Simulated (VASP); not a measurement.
All values below come from PBE GGA, VASP's PBE PAW potentials (set 64) (plane waves; VASP).

VASP ran on this input.

File KPOINTS:
```
K-points
0
G
 4 4 1
```

POSCAR:
```
Si on Ag
1
    7.6805940000     0.0000000000     0.0000000000
   -3.8402970000     6.6515890000     0.0000000000
    0.0000000000     0.0000000000    31.3391640000
Ag Si
28 24
Direct
  0.0000000000   0.0000000000   0.2325066296
  0.2374393775   0.0460981854   0.3096554609
  0.1917601422   0.2348082948   0.3871307192
  0.0000000000   0.0000000000   0.4692427542
  0.1422361961   0.4291051961   0.2325519094
  0.3791441305   0.4753345571   0.3095665778
  0.3333330000   0.6666670000   0.3864056795
  0.1467559056   0.4242895855   0.4620454537
  0.2868690000   0.8577638039   0.2325519094
  0.5246654429   0.9038095735   0.3095665778
  0.4764797517   0.0954126100   0.3865570272
  0.2775336800   0.8532440944   0.4620454537
  0.4290027824   0.2858885496   0.2328583423
  0.6666670000   0.3333330000   0.3094866090
  0.6189328583   0.5235202483   0.3865570272
  0.4320429075   0.2895418771   0.4660724093
  0.5708948039   0.7131310000   0.2325519094
  0.8086588078   0.7625606225   0.3096554609
  0.7651917052   0.9569518474   0.3871307192
  0.5757104145   0.7224663200   0.4620454537
  0.7141114504   0.1431142328   0.2328583423
  0.9539018146   0.1913411922   0.3096554609
  0.9045873900   0.3810671417   0.3865570272
  0.7104581229   0.1425010304   0.4660724093
  0.8568857672   0.5709972176   0.2328583423
  0.0961904265   0.6208558695   0.3095665778
  0.0430481526   0.8082398578   0.3871307192
  0.8574989696   0.5679570925   0.4660724093
  0.5027760907   0.5015535916   0.5640120207
  0.1685463538   0.3303225601   0.5385471595
  0.3333330000   0.6666670000   0.6654861071
  0.5008129827   0.5004168372   0.6406563509
  0.1689291808   0.3385695876   0.7674298879
  0.3333330000   0.6666670000   0.7419343207
  0.4984464084   0.0012224991   0.5640120207
  0.1617772063   0.8314536462   0.5385471595
  0.3351411396   0.1680064213   0.6663312632
  0.4995831628   0.0003961455   0.6406563509
  0.1696414068   0.8310708192   0.7674298879
  0.3220852402   0.1613632959   0.7433612277
  0.9987775009   0.4972239093   0.5640120207
  0.6666670000   0.3333330000   0.5365033032
  0.8328642817   0.6648588604   0.6663312632
  0.9996038545   0.4991870173   0.6406563509
  0.6666670000   0.3333330000   0.7504896866
  0.8392770556   0.6779147598   0.7433612277
  0.0000000000   0.0000000000   0.5659275412
  0.6696774399   0.8382227937   0.5385471595
  0.8319935787   0.1671357183   0.6663312632
  0.0000000000   0.0000000000   0.6421539401
  0.6614304124   0.8303585932   0.7674298879
  0.8386367041   0.1607229444   0.7433612277
```

INCAR:
```
NELM = 100
GGA = PE
IDIPOL = 3
LMAXMIX = 4
SYMPREC = 1E-4
LWAVE = F
PREC = Normal
ALGO = Normal   # blocked Davidson
EDIFF = 1E-6
SIGMA = 0.1
LCHARG = F
ENCUT = 350
LORBIT = 11
LREAL = Auto   # projection in real space or not
LASPH = T
LDIPOL = T
SYSTEM = Si on Ag
NELMIN = 4
DIPOL = 0.5 0.5 0.5
LVHAR = T
ISMEAR = 1   # Methfessel-Paxton
```

POTCAR, in this order: Ag Si (PBE.64 set). Program: vasp_std. Read from the step before: WAVECAR.

What VASP printed:

File OSZICAR:
```
       N       E                     dE             d eps       ncg     rms          rms(c)
DAV:   1    -0.197352985265E+03   -0.19735E+03   -0.45979E-02  3108   0.621E-01    0.365E-01
DAV:   2    -0.200294006223E+03   -0.29410E+01   -0.11565E+01  3134   0.789E+00    0.495E+00
DAV:   3    -0.197336705297E+03    0.29573E+01   -0.63417E+00  3080   0.704E+00    0.130E-01
DAV:   4    -0.197340066658E+03   -0.33614E-02   -0.40243E-02  2136   0.310E-01    0.434E-02
DAV:   5    -0.197340239503E+03   -0.17285E-03   -0.15945E-03  2208   0.745E-02    0.309E-02
DAV:   6    -0.197340239090E+03    0.41269E-06   -0.11901E-04  2184   0.679E-02    0.215E-02
DAV:   7    -0.197340221597E+03    0.17493E-04   -0.44812E-05  2136   0.444E-02    0.167E-02
DAV:   8    -0.197340220339E+03    0.12580E-05   -0.18944E-05  2176   0.978E-03    0.792E-03
DAV:   9    -0.197340218220E+03    0.21188E-05   -0.77487E-06  1568   0.895E-03    0.391E-03
DAV:  10    -0.197340217722E+03    0.49819E-06   -0.34364E-06  1568   0.524E-03
   1 F= -.19734022E+03 E0= -.19734422E+03  d E =0.119952E-01
```

OUTCAR:
```
------------------------ aborting loop because EDIFF is reached ----------------------------------------
  FORCE on cell =-STRESS in cart. coord.  units (eV):
  Direction    XX          YY          ZZ          XY          YZ          ZX
  --------------------------------------------------------------------------------------
  Total        1.3017057      1.3017055     -6.4197059     -0.0000016      0.0000000      0.0000000
  in kB        1.3026141      1.3026139     -6.4241858     -0.0000016      0.0000000      0.0000000
  external PRESSURE =      -1.2729859 kB  Pullay stress =       0.0000000 kB
  volume of cell :     1601.06
      direct lattice vectors                 reciprocal lattice vectors
     7.680594000  0.000000000  0.000000000     0.130198263  0.075170008  0.000000000
    -3.840297000  6.651589000  0.000000000     0.000000000  0.150340016  0.000000000
     0.000000000  0.000000000 31.339164000     0.000000000  0.000000000  0.031908956
 POSITION                                       TOTAL-FORCE (eV/Angst)
 -----------------------------------------------------------------------------------
      0.00000      0.00000      7.28656        -0.000000     -0.000000      0.001607
      1.64664      0.30663      9.70434         0.004850      0.001136      0.011832
      0.57110      1.56185     12.13235         0.006103     -0.004971      0.014611
      0.00000      0.00000     14.70568        -0.000000     -0.000000      0.006664
     -0.55543      2.85423      7.28798         0.001502      0.000150      0.012231
      1.08663      3.16173      9.70156         0.001738     -0.001785      0.010650
     -0.00000      4.43439     12.10963         0.000000     -0.000000      0.009612
     -0.50223      2.82220     14.48012        -0.004165      0.008385     -0.001239
     -1.09074      5.70549      7.28798        -0.000621     -0.001376      0.012231
      0.55885      6.01177      9.70156         0.000677      0.002398      0.010650
      3.29323      0.63465     12.11437        -0.000974     -0.010024      0.012525
     -1.14509      5.67543     14.48012         0.009344     -0.000586     -0.001239
      2.19710      1.90161      7.29759         0.001749      0.003959     -0.003101
      3.84030      2.21719      9.69905        -0.000000      0.000000     -0.023777
      2.74330      3.48224     12.11437        -0.008194      0.005856      0.012525
      2.20642      1.92591     14.60632        -0.002209     -0.005880      0.014559
      1.64618      4.74345      7.28798        -0.000881      0.001226      0.012231
      3.28252      5.07224      9.70434        -0.001441     -0.004768      0.011832
      2.20215      6.36525     12.13235         0.001254      0.007771      0.014611
      1.64731      4.80555     14.48012        -0.005180     -0.007799     -0.001239
      4.93520      0.95194      7.29759        -0.004303     -0.000465     -0.003101
      6.59173      1.27272      9.70434        -0.003409      0.003632      0.011832
      5.48436      2.53470     12.11437         0.009168      0.004168      0.012525
      4.90949      0.94786     14.60632         0.006197      0.001027      0.014559
      4.38859      3.79804      7.29759         0.002554     -0.003494     -0.003101
     -1.64547      4.12968      9.70156        -0.002415     -0.000613      0.010650
     -2.77325      5.37608     12.13235        -0.007357     -0.002800      0.014611
      4.40498      3.77782     14.60632        -0.003988      0.004854      0.014559
      1.93550      3.33613     17.67567        -0.003244      0.002011     -0.005200
      0.02600      2.19717     16.87762         0.006526     -0.010755      0.014245
     -0.00000      4.43439     20.85578        -0.000000     -0.000000      0.002878
      1.92479      3.32857     20.07763        -0.006373      0.001077     -0.023008
     -0.00273      2.25203     24.05061         0.004456      0.006279     -0.009669
     -0.00000      4.43439     23.25160        -0.000000     -0.000000     -0.007553
      3.82367      0.00813     17.67567        -0.000119     -0.003815     -0.005200
     -1.95048      5.53049     16.87762        -0.012577     -0.000275      0.014245
      1.92889      1.11751     20.88226        -0.005468     -0.003433     -0.020579
      3.83557      0.00263     20.07763         0.002253     -0.006057     -0.023008
     -1.88861      5.52794     24.05061         0.003210     -0.006999     -0.009669
      1.85412      1.07332     23.29632        -0.007787      0.000726     -0.014593
      5.76172      3.30733     17.67567         0.003364      0.001804     -0.005200
      3.84030      2.21719     16.81357        -0.000000     -0.000000      0.015994
      3.84364      4.42237     20.88226        -0.000239      0.006451     -0.020579
      5.76052      3.32039     20.07763         0.004119      0.004980     -0.023008
      3.84030      2.21719     23.51972         0.000000     -0.000000     -0.026778
      3.84275      4.50921     23.29632         0.004522      0.006381     -0.014593
      0.00000      0.00000     17.73570        -0.000000     -0.000000      0.010064
      1.92450      5.57551     16.87762         0.006050      0.011029      0.014245
      5.74835      1.11172     20.88226         0.005706     -0.003019     -0.020579
      0.00000      0.00000     20.12457        -0.000000     -0.000000     -0.028504
      1.89135      5.52320     24.05061        -0.007666      0.000720     -0.009669
      5.82400      1.06906     23.29632         0.003265     -0.007107     -0.014593
 -----------------------------------------------------------------------------------
    total drift:                                0.000238     -0.000092     -0.021826
  FREE ENERGIE OF THE ION-ELECTRON SYSTEM (eV)
  ---------------------------------------------------
  free  energy   TOTEN  =      -197.3402177222 eV

  energy  without entropy=     -197.3522128925  energy(sigma->0) =     -197.34421611

 total charge

# of ion       s       p       d       tot
------------------------------------------
    1        0.423   0.210   9.171   9.804
    2        0.411   0.270   9.163   9.844
    3        0.411   0.271   9.160   9.842
    4        0.378   0.266   9.160   9.804
    5        0.423   0.209   9.175   9.807
    6        0.412   0.271   9.163   9.845
    7        0.414   0.287   9.147   9.848
    8        0.438   0.310   9.132   9.880
    9        0.423   0.209   9.175   9.807
   10        0.412   0.271   9.163   9.845
   11        0.412   0.274   9.156   9.842
   12        0.438   0.310   9.132   9.880
   13        0.423   0.212   9.172   9.807
   14        0.413   0.273   9.158   9.844
   15        0.412   0.274   9.156   9.842
   16        0.394   0.269   9.163   9.826
   17        0.423   0.209   9.175   9.807
   18        0.411   0.270   9.163   9.844
   19        0.411   0.271   9.160   9.842
   20        0.438   0.310   9.132   9.880
   21        0.423   0.212   9.172   9.807
   22        0.411   0.270   9.163   9.844
   23        0.412   0.274   9.156   9.842
   24        0.394   0.269   9.163   9.826
   25        0.423   0.212   9.172   9.807
   26        0.412   0.271   9.163   9.845
   27        0.411   0.271   9.160   9.842
   28        0.394   0.269   9.163   9.826
   29        0.765   0.892   0.000   1.657
   30        0.762   0.884   0.000   1.645
   31        0.764   0.906   0.000   1.670
   32        0.762   0.923   0.000   1.685
...
```
(Selected blocks of OUTCAR.)

The cell is a stack of two materials on one in-plane lattice.
